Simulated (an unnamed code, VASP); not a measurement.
**TiS2 (1T-TiS2, 1 layer) in two plane-wave programs**

One calculation is typed for both programs; each brings its own data sets. How far apart do they land? The structure shown is the start of the unnamed-code relaxation below; VASP solves that cell, so the two are compared at the walk's first step.

Method: plane waves, with VASP 6.6.1 beside it; PBE and PBE with D3(BJ), in the unnamed code.

### 1. Starting point

The cell holds 3 atoms: 2 S and 1 Ti. Its edges and angles: a = 3.410 Å, b = 3.410 Å, c = 20.114 Å, α = 90.0°, β = 90.0°, γ = 120.0°. Vacuum lies along c.

Structure file:

```cif
data_structure
_symmetry_space_group_name_H-M 'P 1'
_symmetry_Int_Tables_number 1
_cell_length_a 3.4100
_cell_length_b 3.4100
_cell_length_c 20.1139
_cell_angle_alpha 90.000
_cell_angle_beta 90.000
_cell_angle_gamma 120.000
_cell_volume 202.55
loop_
_atom_site_label
_atom_site_type_symbol
_atom_site_fract_x
_atom_site_fract_y
_atom_site_fract_z
_atom_site_occupancy
S1 S 0.66667 0.33333 0.42259 1
S2 S 0.33333 0.66667 0.57741 1
Ti3 Ti 0.00000 0.00000 0.50000 1
```

### 2. The unnamed code: relaxation, PBE

The unnamed code runs on its default PAW (the set named soft_2) files.

The two programs are compared at the cell with which this relaxation starts, whose forces are those of its first step.

File input.yaml:

```yaml
crystal:
  lattice:
    - [3.41, 0.0, 0.0]
    - [-1.705, 2.9531466269, 0.0]
    - [0.0, 0.0, 20.1138828923]
  atoms:
    - { symbol: S, position: [0.6666666667, 0.3333333333, 0.4225936904] }
    - { symbol: Ti, position: [0.0, 0.0, 0.5] }
    - { symbol: S, position: [0.3333333333, 0.6666666667, 0.5774063096] }
kpoints:
  mp_grid: { grid: [12, 12, 1] }
hamiltonian:
  xc: pbe
scf:
  occupations: { method: fermi_dirac, width: 0.05 }
  convergence: { dr2_threshold: 1.0e-08 }
efield:
  axis: 3
  dipole_correction: true
  ramp_position: 0.97
  ramp_width: 0.04
relax:
  f_tol: 0.01
  cell: { fix: [c, alpha, beta] }
output:
  write_potential: true
  write_density: true
  volumetric_format: npy
```

Command:

```bash
$ dft run input.yaml --threads 4 --pin off --max-ram 8192MiB --backend cpu --events-out ev --progress --plain --runs-dir out
```

Numbers of over 12 decimals in the logs are rounded to 6 here.

Log:

```text
Warning: relax.cell: scf.convergence.dr2_threshold = 1e-8 eV is looser than the 3e-10 eV advised for a relaxation that steers and ends on the stress (1e-10 eV for each atom of the cell: 3). What an SCF threshold leaves in a stress goes as its square root, and in the free energy as the threshold itself, and one threshold admits the most on a small cell: [figures from the program's tests cut] Set scf.convergence.dr2_threshold to 3e-10 eV or tighter. The threshold is an SCF's pass mark: one that does not reach it within its budget of iterations ends unconverged, or closes short of it on a stop that the run arms, and scf.convergence.dr2_threshold's page says what that costs each kind of run
Engine: dft, aarch64-unknown-linux-gnu
Pseudopotentials: kind: paw
Pseudopotential: S, paw, valence charge 6, recommended cutoff 420 eV (normal), S.paw
Pseudopotential: Ti, paw, valence charge 12, recommended cutoff 420 eV (normal), Ti.paw
Functional definition: PBE
  parameter kappa = 0.804
  parameter beta = 0.066725
  exchange = pbe_x(kappa = kappa, mu = beta*pi^2/3)
  correlation = pbe_c(beta = beta)
Crystal: 3 atoms, lattice volume = 202.551 Å³
Basis set: ecut = 420 eV, 3931 PW (Γ), exchange–correlation on 48×48×270 points (8 copies of the dense FFT grid, shifted against one another)
Bands: 16, of which v1, the nominal top of the filled ones, is band 12 counted from 1 (11 counted from 0)
Symmetry: 6 space group operations
k-points: 19 of 144 (time reversal used)
Non-local potential: S, projectors of the file, l = 0: 2, l = 1: 2, l = 2: 2
Non-local potential: Ti, projectors of the file, l = 0: 3, l = 1: 2, l = 2: 3, l = 3: 1
PAW form: soft (Blöchl's): semilocal exchange-correlation on the pseudo side does not see the compensation charge
PAW one-centre angular grid: S, 110 points (default); XC on 64 Gauss nodes
PAW one-centre angular grid: Ti, 590 points (default); XC on 64 Gauss nodes
Initial density: superposition of atomic densities (neutral atoms: chi_scale 0, normalization atom), corrected by the library's trained network
Initial wavefunctions: pseudopotential atomic-orbital guess
Functional: x = pbe(κ = 0.804, μ = 0.219515), c = pbe(β = 0.066725)
SCF iter   1: F=—  HF=-4307.484108 eV  |F-HF|=—  |Δ(HF+E_count)|=         —  Δρ=1.15e-3  dr2=4.57e-3  ethr=1.77e-3  p=0.000 e·Å  D=1.48e-4 V/Å  ΔV_dip=-0.00 eV  dr2_dipole=1.51e-7  V_vac-E_F(+/−)=5.94/5.95 eV  ⟨swp⟩=8.1  Hψ=1959  notcnv=0
efield: sawtooth ramp at fractional position 0.9700 (set: `efield.ramp_position`, or a place that a band, a saddle search or an elastic batch's reference lends), width 0.0400; the density the first Hamiltonian is built on has a dipole p = 0.000 e·Å; the dipole correction subtracts the counter field D = 1.48e-4 V/Å, which shifts the + side's vacuum level by -0.00 eV against the − side's; the planar-averaged density in the ramp window peaks in size at 2.3e-5 e/Å³
preconditioner: auto → LDOS  [metal: Δε(μ)=0.108 eV  Ē_g=6.577 eV  σ=0.050 eV  W_gap=0.43  n_scr=12 (ndim 8)  ℏωp=10.4 eV  f_vac=0.665  D(μ)=0.72/eV (n_scr^D=4)  β→1.0]
SCF iter   2: F=—  HF=-4307.488325 eV  |F-HF|=—  |Δ(HF+E_count)|=   4.22e-3  Δρ=1.78e-3  dr2=1.77e-2  ethr=1.90e-5  p=-0.000 e·Å  D=-4.15e-5 V/Å  ΔV_dip=0.00 eV  dr2_dipole=2.96e-7  V_vac-E_F(+/−)=5.99/5.99 eV  ⟨swp⟩=3.1  Hψ=822  notcnv=0
SCF iter   3: F=—  HF=-4307.486602 eV  |F-HF|=—  |Δ(HF+E_count)|=   1.72e-3  Δρ=3.59e-4  dr2=6.38e-4  ethr=1.90e-5  p=0.000 e·Å  D=1.33e-5 V/Å  ΔV_dip=-0.00 eV  dr2_dipole=9.13e-10  V_vac-E_F(+/−)=5.91/5.91 eV  ⟨swp⟩=2.0  Hψ=494  notcnv=0
SCF iter   4: F=—  HF=-4307.486552 eV  |F-HF|=—  |Δ(HF+E_count)|=   5.00e-5  Δρ=5.36e-5  dr2=1.96e-5  ethr=2.66e-6  p=0.000 e·Å  D=1.16e-5 V/Å  ΔV_dip=-0.00 eV  dr2_dipole=7.57e-9  V_vac-E_F(+/−)=5.91/5.91 eV  ⟨swp⟩=2.1  Hψ=360  notcnv=0
SCF iter   5: F=—  HF=-4307.486488 eV  |F-HF|=—  |Δ(HF+E_count)|=   6.37e-5  Δρ=2.00e-5  dr2=9.56e-7  ethr=8.17e-8  p=-0.000 e·Å  D=-1.54e-6 V/Å  ΔV_dip=0.00 eV  dr2_dipole=1.20e-9  V_vac-E_F(+/−)=5.92/5.92 eV  ⟨swp⟩=2.1  Hψ=456  notcnv=0
SCF iter   6: F=—  HF=-4307.486465 eV  |F-HF|=—  |Δ(HF+E_count)|=   2.33e-5  Δρ=3.39e-6  dr2=1.78e-8  ethr=3.98e-9  p=0.000 e·Å  D=4.06e-6 V/Å  ΔV_dip=-0.00 eV  dr2_dipole=1.57e-10  V_vac-E_F(+/−)=5.92/5.92 eV  ⟨swp⟩=2.4  Hψ=495  notcnv=0
SCF iter   7: F=-4307.486465 eV  HF=-4307.486465 eV  |F-HF|=2.84e-8  |Δ(HF+E_count)|=   2.61e-7  Δρ=8.57e-7  dr2=1.70e-9  ethr=4.17e-11  p=0.000 e·Å  D=1.05e-6 V/Å  ΔV_dip=-0.00 eV  dr2_dipole=1.21e-10  V_vac-E_F(+/−)=5.92/5.92 eV  ⟨swp⟩=9.7  Hψ=2012  notcnv=0
SCF 1 converged in 7 iterations: F = -4307.486465 eV  dr2 = 1.70e-9
[...]
SCF iter   4: F=—  HF=-4307.693796 eV  |F-HF|=—  |Δ(HF+E_count)|=   5.47e-5  Δρ=1.44e-5  dr2=3.82e-7  ethr=2.39e-7  p=0.000 e·Å  D=2.54e-6 V/Å  ΔV_dip=-0.00 eV  dr2_dipole=2.64e-12  V_vac-E_F(+/−)=5.80/5.80 eV  ⟨swp⟩=2.2  Hψ=376  notcnv=0
SCF iter   5: F=—  HF=-4307.693768 eV  |F-HF|=—  |Δ(HF+E_count)|=   2.81e-5  Δρ=3.09e-6  dr2=1.11e-8  ethr=1.59e-9  p=0.000 e·Å  D=3.00e-6 V/Å  ΔV_dip=-0.00 eV  dr2_dipole=1.62e-12  V_vac-E_F(+/−)=5.80/5.80 eV  ⟨swp⟩=3.0  Hψ=579  notcnv=0
SCF iter   6: F=-4307.693768 eV  HF=-4307.693768 eV  |F-HF|=2.21e-9  |Δ(HF+E_count)|=   1.70e-8  Δρ=1.30e-6  dr2=3.11e-9  ethr=4.17e-11  p=0.000 e·Å  D=2.49e-6 V/Å  ΔV_dip=-0.00 eV  dr2_dipole=1.01e-11  V_vac-E_F(+/−)=5.80/5.80 eV  ⟨swp⟩=9.4  Hψ=2031  notcnv=0
SCF 4 converged in 6 iterations: F = -4307.693768 eV  dr2 = 3.11e-9
relax step   4: F+E_penalty+E_count = -4307.69376820 eV  Δ(F+E_penalty+E_count) = -6.908e-4 eV  max|allowed force component| = 7.855e-3 eV/Å  Δτ_max = 0.0007 Å  P = -0.038 GPa  Ω = 203.324 Å³  energy of the carried Pulay correction = -1.083e-5 eV  fix = [c, alpha, beta]  reactions: c -0.018 GPa  (6 SCF iters, accepted)
Initial wavefunctions: pseudopotential atomic-orbital guess (no wavefunctions were taken with the density)
iter 1 solved again at ethr=8.31e-7 eV; its pass at ethr=3.10e-3 eV (dr2=1.99e-4 eV) is discarded
SCF iter   1: F=—  HF=-4307.693691 eV  |F-HF|=—  |Δ(HF+E_count)|=         —  Δρ=1.99e-5  dr2=2.28e-8  ethr=8.31e-7  p=0.000 e·Å  D=2.49e-6 V/Å  ΔV_dip=-0.00 eV  dr2_dipole=1.62e-11  V_vac-E_F(+/−)=5.80/5.80 eV  ⟨swp⟩=3.7  Hψ=2877  notcnv=0
efield: sawtooth ramp at fractional position 0.9700 (set: `efield.ramp_position`, or a place that a band, a saddle search or an elastic batch's reference lends), width 0.0400; the density the first Hamiltonian is built on has a dipole p = 0.000 e·Å; the dipole correction subtracts the counter field D = 2.49e-6 V/Å, which shifts the + side's vacuum level by -0.00 eV against the − side's; the planar-averaged density in the ramp window peaks in size at 2.3e-6 e/Å³
eigensolver tolerance schedule: the retry pair's looser diagonalisation over-reported the residual by 8739.39 of it (diagonalisation noise at an unbounded share of the residual, at the tolerance the schedule requests for it); recorded, not acted on — ethr = c·dr2/N_el stays at c = 1.0e-1
preconditioner: auto → LDOS  [insulator: Δε(μ)=0.393 eV  Ē_g=6.880 eV  σ=0.050 eV  W_gap=0.54  n_scr=12 (ndim 8)  ℏωp=10.4 eV  f_vac=0.678  D(μ)=0.41/eV (n_scr^D=2)  ε∞_Penn≈3.3  β→1.0]
SCF iter   2: F=—  HF=-4307.693780 eV  |F-HF|=—  |Δ(HF+E_count)|=   8.87e-5  Δρ=2.39e-6  dr2=1.15e-8  ethr=9.50e-11  p=0.000 e·Å  D=4.50e-6 V/Å  ΔV_dip=-0.00 eV  dr2_dipole=9.37e-11  V_vac-E_F(+/−)=5.80/5.80 eV  ⟨swp⟩=4.1  Hψ=866  notcnv=0
SCF iter   3: F=-4307.693780 eV  HF=-4307.693778 eV  |F-HF|=1.64e-6  |Δ(HF+E_count)|=   1.64e-6  Δρ=1.05e-6  dr2=3.23e-9  ethr=4.17e-11  p=0.000 e·Å  D=1.63e-6 V/Å  ΔV_dip=-0.00 eV  dr2_dipole=8.72e-11  V_vac-E_F(+/−)=5.80/5.80 eV  ⟨swp⟩=12.2  Hψ=2342  notcnv=0
SCF 5 converged in 3 iterations: F = -4307.693780 eV  dr2 = 3.23e-9
relax step   5: F+E_penalty+E_count = -4307.69378004 eV  Δ(F+E_penalty+E_count) = -1.184e-5 eV  max|allowed force component| = 7.882e-3 eV/Å  Δτ_max = 0.0000 Å  P = -0.038 GPa  Ω = 203.324 Å³  fix = [c, alpha, beta]  reactions: c -0.017 GPa  stress off target by 4.79e-2 GPa on what of the cell is left free  SCF on the basis re-selected at this cell (its energy is not comparable with the rows above)  (3 SCF iters)
basis re-selected at this cell: Δ(F+E_penalty+E_count) = -1.184e-5 eV, ΔP = +0.000 GPa vs the last step (what re-selecting the basis moved, of the pressure what is left beyond the Pulay correction that the steps carried, after the strain that the cell walked since its last selection, with what the two solves' SCF thresholds leave and, on support functions, any second-order correction that the steps lacked; it is no m [...]
WARN: The input density's exchange-correlation potential varies sharply where the density is thin. Do not read a vacuum level from v_tot or v_xc, or from such a field of the output density. On a cell that repeats whose density bears no net charge and no dipole along the vacuum's axis use v_es (v_loc + v_h of the components); under efield.dipole_correction with no amplitude use v_es + v_field, which holds any external [...]
SCF converged after 3 iterations
Free energy (F): -4307.693780 eV
Harris-Foulkes:  -4307.693778 eV  (|F-HF|=1.64e-6)
Internal energy: -4307.690318 eV  (E = F + TS)
E sigma→0 (E₀):  -4307.692049 eV
Entropy (-TS):   -0.003462 eV (-1.154 meV/atom)
Fermi energy:    -1.959476 eV
Dipole field:    D = 0.000014 V/Å  (p = 0.000016 e·Å, saw-weighted, corrected)
Work function:   Φ+ = 5.7988 eV   Φ− = 5.7990 eV
Levels:          The Fermi level and band energies are counted from a zero that moves with the ramp; work functions are not
--- Per-component energies (eV) ---
  E_band       = -448.845868
  E_kinetic    = 484.536771
  E_local      = -12423.178462  (includes V_loc(G=0)·N_el)
  E_nonlocal   = 62.586129
  E_hartree    = 5951.432484
  E_xc         = -292.102465
  E_vxc        = -297.289136  (∫ρ·V_xc dr)
  E_paw        = -2246.702264  (= ΣΔE_a)
  E_vpaw       = -178.362198  (= ΣTr[D̂ρ^β])
  E_aug_tail   = 0.000135  (compensation charges beyond the density's cutoff)
  E_efield     = 0.000000  (sawtooth field / dipole correction)
  E_vefield    = -0.000068  (∫n·V_field dr)
  E_ewald      = 4155.737354
  E_smearing   = -0.003462  (= −TS)
  E_closure    = 0.000000  (closes the sum)
  Σ components = -4307.693780   (vs F -4307.693780, Δ=0.00e0)
--- Forces (eV/Å), atoms counted from 1 ---
  atom   1  S     -0.00000000    -0.00000000     0.00787924
  atom   2  Ti     0.00000000     0.00000000    -0.00000567
  atom   3  S      0.00000000     0.00000000    -0.00788049
  max |Σ_I F_I| component: 6.92e-6 eV/Å
--- Stress (GPa, compression-positive) ---
       -0.047855       0.000000       0.000000
        0.000000      -0.047855      -0.000000
        0.000000      -0.000000      -0.017494
  P = ⅓ Tr σ = -0.0377 GPa (-0.377 kbar)
--- Band table (eV; the first three rows and the last of 19) ---
  k-point 0: bands = [... 8 lower, -4.7241, -3.3555, -1.9504, -1.9504, -1.5152, -1.5152, -0.8686, 1.6464]
  k-point 1: bands = [... 8 lower, -4.6953, -3.1523, -2.6423, -2.3431, -1.3453, -1.1380, -0.7126, 1.3531]
  k-point 2: bands = [... 8 lower, -4.6277, -3.7514, -2.9062, -2.8222, -1.4027, -0.7223, -0.4427, 0.9329]
  k-point 18: bands = [... 8 lower, -5.9692, -4.5842, -4.3442, -4.3441, -0.8454, -0.3591, -0.3591, 1.2416]
--- Relaxed structure (4 steps of the walk, 4 accepted, 1 SCFs on fresh bases) ---
  F+E_penalty+E_count = -4307.69378004 eV   max|allowed force component| = 7.882e-3 eV/Å   (the final SCF, on the basis selected at the relaxed cell)
  cell:  # Å, volume = 203.3240 Å³
    - [3.416497, 2.404288967233644e-19, 0]
    - [-1.708248, 2.958773, 0]
    - [0, 0, 20.1138828923]
  atoms:
    - { symbol: S, position: [0.666667, 0.333333, 0.429429] }
    - { symbol: Ti, position: [0, 0, 0.500000] }
    - { symbol: S, position: [0.333333, 0.666667, 0.570571] }
```

The job ended after 7.1 s (4 threads of Arm Neoverse V2, shared host; peak memory 0.43 GiB).

(Continued in part 2 of 3.)

[Lines on the potential files, build, host, timing and source positions are cut from VASP's logs without a mark.]

[Logs are printed without paths, hosts, clocks, repeated set-up lines and the standing remarks that a program may print on its own settings, such as how far it seeks lower states.]

[Hosts, paths, dates, database ids (printed as entryN), source tags and the programs' standing remarks are cut or masked in the printed files.]

[VASP runs that did not converge can be left out without a line of their own.]
